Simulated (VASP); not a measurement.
# LiGeN (Cm) in VASP: further runs

One crystal, LiGeN, is run at these levels: PBE; tasks: single point.

All numbers are computed with VASP 6.6.1; they aren't measurements. Logs are shortened: lines on timing, memory, paths and dates and some standing lists are left out, and cuts for length are marked.

## Step 1: The structure

It takes space group Cm (No. 8, monoclinic). The conventional cell has a = 5.216 Å, b = 3.012 Å, c = 4.730 Å, α = 90.00°, β = 90.18°, γ = 90.00°. Li (site symmetry m) has 3 N at 2.15 Å as nearest neighbours. Ge (site symmetry m) is surrounded by 3 N at 2.01 Å. N (site symmetry m) is surrounded by 3 Ge at 2.01 Å and 3 Li at 2.15 Å.

The cell was built by a generator and needn't be a form met in nature.

## Step 2: Single point, PBE

Input file INCAR:

```
SYSTEM = LiGeN
PREC     = Normal         ! precision mode
ENCUT    = 520            ! plane-wave cutoff, eV
EDIFF    = 1E-5           ! SCF threshold, eV
ISMEAR   = 0              ! smearing method
SIGMA    = 0.05           ! smearing width, eV
LREAL    = Auto         
LASPH    = .True.         ! aspherical terms in the spheres
NELM     = 80             ! most SCF steps
ALGO     = Fast           ! electronic algorithm
ISIF     = 2              ! what is computed and relaxed
LWAVE    = .False.        ! write WAVECAR
LCHARG   = .False.        ! write CHGCAR
GGA      = PE             ! functional
```

Input file KPOINTS:

```
Automatic mesh
0
Gamma
  4 4 4
  0 0 0
```

Input file POSCAR:

```
LiGeN
1.0
    5.2161040000     -3.0121660000      0.0000000000
    5.2161040000      3.0121660000      0.0000000000
   -0.0145420000      0.0000000000      4.7298960000
Li Ge N
4 4 4
Direct
    0.4221660000      0.4221660000      0.0102980000
    0.4221660000      0.9221660000      0.0102980000
    0.9221660000      0.4221660000      0.0102980000
    0.9221660000      0.9221660000      0.0102980000
    0.0879450000      0.0879450000      0.5302760000
    0.0879450000      0.5879450000      0.5302760000
    0.5879450000      0.0879450000      0.5302760000
    0.5879450000      0.5879450000      0.5302760000
    0.2549015000      0.2549015000      0.7430170000
    0.2549015000      0.7549015000      0.7430170000
    0.7549015000      0.2549015000      0.7430170000
    0.7549015000      0.7549015000      0.7430170000
```

Potentials or basis: VASP PAW PBE potentials, release 64 (Li_sv, Ge_d, N).

On the command line:

```
$ cat potpaw_PBE.64/Li_sv/POTCAR potpaw_PBE.64/Ge_d/POTCAR potpaw_PBE.64/N/POTCAR > POTCAR
$ mpirun -np 1 vasp_std > vasp.out
```

OUTCAR:

```text
SYSTEM = LiGeN
   PREC = Normal
   ENCUT = 520
   EDIFF = 1E-5
   ISMEAR = 0
   LREAL = Auto
   LASPH = .True.
   NELM = 80
   ISIF = 2
   GGA = PE

 ion  position               nearest neighbor table
   1  0.422  0.422  0.010-  10 2.15  11 2.15   9 2.15
   2  0.422  0.922  0.010-   9 2.15  12 2.15  10 2.15
   3  0.922  0.422  0.010-   9 2.15  12 2.15  11 2.15
   4  0.922  0.922  0.010-  10 2.15  11 2.15  12 2.15
   5  0.088  0.088  0.530-   9 2.01  10 2.01  11 2.01
   6  0.088  0.588  0.530-  10 2.01   9 2.01  12 2.01
   7  0.588  0.088  0.530-  11 2.01   9 2.01  12 2.01
   8  0.588  0.588  0.530-  12 2.01  11 2.01  10 2.01
   9  0.255  0.255  0.743-   5 2.01   6 2.01   7 2.01   3 2.15   2 2.15   1 2.15
  10  0.255  0.755  0.743-   6 2.01   5 2.01   8 2.01   4 2.15   1 2.15   2 2.15
  11  0.755  0.255  0.743-   7 2.01   5 2.01   8 2.01   4 2.15   1 2.15   3 2.15
  12  0.755  0.755  0.743-   8 2.01   7 2.01   6 2.01   3 2.15   2 2.15   4 2.15
[... 9 lines left out ...]
 A1 = (   5.2161040000,  -3.0121660000,   0.0000000000)
 A2 = (   5.2161040000,   3.0121660000,   0.0000000000)
 A3 = (  -0.0145420000,   0.0000000000,   4.7298960000)

Analysis of symmetry for initial positions (statically):
=====================================================================
 Subroutine PRICEL returns following result:

  LATTYP: Found a base centered monoclinic cell.
 ALAT       =     5.2161040000
 B/A-ratio  =     0.5774742988
 C/A-ratio  =     0.9067914203
 COS(beta)  =    -0.0030744717

  Lattice vectors:

 A1 = (   2.6080520000,  -1.5060830000,   0.0000000000)
 A2 = (   2.6080520000,   1.5060830000,   0.0000000000)
 A3 = (  -0.0145420000,   0.0000000000,   4.7298960000)

   4 primitive cells build up your supercell.

 Routine SETGRP: Setting up the symmetry group for a
 base centered monoclinic supercell.

 Subroutine GETGRP returns: Found  2 space group operations
 (whereof  2 operations were pure point group operations)
 out of a pool of  4 trial point group operations.

The static configuration has the point symmetry C_1h.

Analysis of symmetry for dynamics (positions and initial velocities):
=====================================================================
 Subroutine PRICEL returns following result:

  LATTYP: Found a base centered monoclinic cell.
 ALAT       =     5.2161040000
[... 128 lines left out ...]
   POTIM  = 0.5000    time-step for ionic-motion
   TEBEG  =    0.0;   TEEND  =   0.0 temperature during run
   PSTRESS=    0.0 pullay stress
   NELECT =      88.0000    total number of electrons
   NUPDOWN=      -1.0000    fix difference up-down
   EMIN   =  10.00;   EMAX   =-10.00  energy-range for DOS
   EFERMI =   0.00;   METHOD = LEGACY
   ISMEAR =     0;   SIGMA  =   0.05  broadening in eV -4-tet -1-fermi 0-gaus
   EFERMI_NEDOS =   21; number of points for ismear=-14 and -15
   IALGO  =     68    algorithm
   IMIX   =      4    mixing-type and parameters
     AMIX     =   0.40;   BMIX     =  1.00
     AMIX_MAG =   1.60;   BMIX_MAG =  1.00
  volume/ion in A,a.u.               =      12.39        83.58
  Fermi-wavevector in a.u.,A,eV,Ry     =   1.374675  2.597760 25.711369  1.889732
  Thomas-Fermi vector in A             =   2.500080
   LORBIT       =      0    0 simple, 1 ext, 2 COOP (PROOUT), +10 PAW based schemes
   GGA     = PE    functional components
   LHFCALC =     F    Hartree Fock is set to
   AEXX    =    0.0000 exact exchange contribution
   IVDW    =     0    specifies the selected vdW correction
   LEPSILON=     F    determine dielectric tensor
   LRPA    =     F    only Hartree local field effects (RPA)
 non-spin polarized calculation
 RMM-DIIS sequential band-by-band and
 Gauss-broadening in eV      SIGMA  =   0.05
  energy-cutoff  :      520.00
  volume of cell :      148.63
 maximum number of plane-waves:      4030
   NGX = 23   NGY = 23   NGZ = 17

 number of electron      88.0000092 magnetization

 Free energy of the ion-electron system (eV)
  ---------------------------------------------------
  ext. energy  EPLUGINS =         0.00000000
  ---------------------------------------------------
  free energy    TOTEN  =       -62.75591139 eV

  energy without entropy =      -62.75591139  energy(sigma->0) =      -62.75591139

 E-fermi :   4.7304     XC(G=0): -10.3756

 val. band max:        4.4989942531   @ k =   0.5000   0.2500   0.5000
 cond. band min:       5.7628332901   @ k =   0.0000   0.0000   0.0000
 fundamental gap:      1.2638390369
 Fermi energy:         4.7304000952

 k-point     1 :       0.0000    0.0000    0.0000
  band No.  band energies     occupation
      1     -40.5799      2.00000
      2     -40.5637      2.00000
      3     -40.5637      2.00000
      4     -40.5637      2.00000
      5     -19.4988      2.00000
      6     -19.4988      2.00000
[... 1309 lines left out ...]
     51      10.3102      0.00000
     52      10.6764      0.00000

------------------------ aborting loop because EDIFF is reached ----------------------------------------

  FORCE on cell =-STRESS in cart. coord.  units (eV):
  Direction    XX          YY          ZZ          XY          YZ          ZX
  --------------------------------------------------------------------------------------
  -------------------------------------------------------------------------------------
  Total       -0.0882434      0.0263316     -0.2300757      0.0000000      0.0000000      0.0466984
  in kB       -0.9512314      0.2838447     -2.4801309      0.0000000      0.0000000      0.5033917
  external PRESSURE =      -1.0491725 kB  Pullay stress =       0.0000000 kB

 VOLUME and BASIS-vectors are now :
 -----------------------------------------------------------------------------
  energy-cutoff  :      520.00
  volume of cell :      148.63
      direct lattice vectors                 reciprocal lattice vectors
     5.216104000 -3.012166000  0.000000000     0.095856984 -0.165993508  0.000294711
     5.216104000  3.012166000  0.000000000     0.095856984  0.165993508  0.000294711
    -0.014542000  0.000000000  4.729896000     0.000000000  0.000000000  0.211421139

 POSITION                                       TOTAL-FORCE (eV/Angst)
 -----------------------------------------------------------------------------------
      4.40397      0.00000      0.04871         0.014100      0.000000     -0.009055
      7.01203      1.50608      0.04871         0.014100      0.000000     -0.009055
      7.01203     -1.50608      0.04871         0.014100      0.000000     -0.009055
      9.62008      0.00000      0.04871         0.014100      0.000000     -0.009055
      0.90975      0.00000      2.50815        -0.007549      0.000000     -0.000397
      3.51780      1.50608      2.50815        -0.007549      0.000000     -0.000397
      3.51780     -1.50608      2.50815        -0.007549      0.000000     -0.000397
      6.12585      0.00000      2.50815        -0.007549      0.000000     -0.000397
      2.64838      0.00000      3.51439        -0.006550      0.000000      0.009452
      5.25643      1.50608      3.51439        -0.006550      0.000000      0.009452
      5.25643     -1.50608      3.51439        -0.006550      0.000000      0.009452
      7.86448      0.00000      3.51439        -0.006550      0.000000      0.009452
 -----------------------------------------------------------------------------------
    total drift:                                0.098917     -0.000000     -0.055428

  FREE ENERGIE OF THE ION-ELECTRON SYSTEM (eV)
  ---------------------------------------------------
  free  energy   TOTEN  =       -62.7559113916 eV

  energy  without entropy=      -62.7559113916  energy(sigma->0) =      -62.75591139
```

It took 3.9 min on 1 thread of Intel Xeon 6975P-C (Granite Rapids), shared host; peak memory 0.26 GiB.

Results:

```yaml
Free_energy: -62.7559 eV
Largest_force: 0.017 eV/Å
Band_gap_on_the_k_mesh: 1.26 eV
```

Forces in eV/Å, atoms in the order of the input:
```
Li   0.014  0.000 -0.009
Li   0.014  0.000 -0.009
Li   0.014  0.000 -0.009
Li   0.014  0.000 -0.009
Ge  -0.008  0.000  0.000
Ge  -0.008  0.000  0.000
Ge  -0.008  0.000  0.000
Ge  -0.008  0.000  0.000
N   -0.007  0.000  0.009
N   -0.007  0.000  0.009
N   -0.007  0.000  0.009
N   -0.007  0.000  0.009
```

Caveat: the cutoff is under 1.25 times the usual one of these potentials, so pressure, stress and relaxed cells hold a basis-set (Pulay) error.

## Step 3: Single point, PBE

This run uses another cell than the first one, of 12.69 Å³/atom, 1.025 times its volume.

INCAR is that of step 2.

Input file KPOINTS:

```
Automatic mesh
0
Gamma
  4 7 2
  0 0 0
```

Input file POSCAR:

```
LiGeN
1.0
    6.0401320000      0.0000000000      0.0000000000
    1.5099860000      2.6164000000      0.0000000000
    0.0963990000      1.6869490000      9.6361600000
Li Ge N
4 4 4
Direct
    0.3271940000      0.9176740000      0.5062380000
    0.8271940000      0.9176740000      0.5062380000
    0.0654035000      0.9431640000      0.9969280000
    0.5654035000      0.9431640000      0.9969280000
    0.1266690000      0.7353860000      0.2728490000
    0.6266690000      0.7353860000      0.2728490000
    0.1984740000      0.4261560000      0.7641040000
    0.6984740000      0.4261560000      0.7641040000
    0.4751125000      0.3347330000      0.3776380000
    0.9751125000      0.3347330000      0.3776380000
    0.3804805000      0.6915940000      0.8694990000
    0.8804805000      0.6915940000      0.8694990000
```

Potentials or basis: VASP PAW PBE potentials, release 64 (Li_sv, Ge_d, N).

On the command line:

```
$ cat potpaw_PBE.64/Li_sv/POTCAR potpaw_PBE.64/Ge_d/POTCAR potpaw_PBE.64/N/POTCAR > POTCAR
$ mpirun -np 1 vasp_std > vasp.out
```

Run time: 4.7 min. Hardware: 1 thread of Intel Xeon 6975P-C (Granite Rapids), shared host; peak memory 0.28 GiB.

Results (log left out):

| Property | Result |
| --- | --- |
| Free energy | -62.6613 eV |
| Largest force | 0.018 eV/Å |
| Band gap on the k mesh | 1.35 eV |

Forces on the atoms (eV/Å):
```
Li   0.001  0.003 -0.017
Li   0.001  0.003 -0.017
Li  -0.004 -0.008  0.011
Li  -0.004 -0.008  0.011
Ge   0.004  0.000  0.002
Ge   0.004  0.000  0.002
Ge   0.000  0.000 -0.004
Ge   0.000  0.000 -0.004
N   -0.003  0.003  0.002
N   -0.003  0.003  0.002
N    0.002  0.002  0.006
N    0.002  0.002  0.006
```

Levels at points of the mesh, in eV from the valence-band top:
| k point | band 41 | band 42 | band 43 | band 44 | band 45 | band 46 | band 47 | band 48 |
| --- | --- | --- | --- | --- | --- | --- | --- | --- |
| (0.00, 0.00, 0.00) | -0.83 | -0.83 | -0.73 | -0.24 | 1.35 | 2.47 | 2.51 | 3.51 |
| (0.50, 0.00, 0.00) | -1.57 | -1.57 | -0.02 | -0.02 | 3.70 | 3.70 | 4.33 | 4.33 |
| (0.00, 0.00, 0.50) | -1.14 | -0.83 | -0.83 | -0.78 | 1.63 | 2.17 | 3.04 | 3.24 |
| (0.50, 0.00, 0.50) | -1.03 | -1.03 | -0.56 | -0.56 | 3.88 | 3.88 | 4.18 | 4.18 |

Caveat: the cutoff is under 1.25 times the usual one of these potentials, so pressure, stress and relaxed cells hold a basis-set (Pulay) error; an odd mesh through Γ misses points on the zone boundary, where band edges often lie.
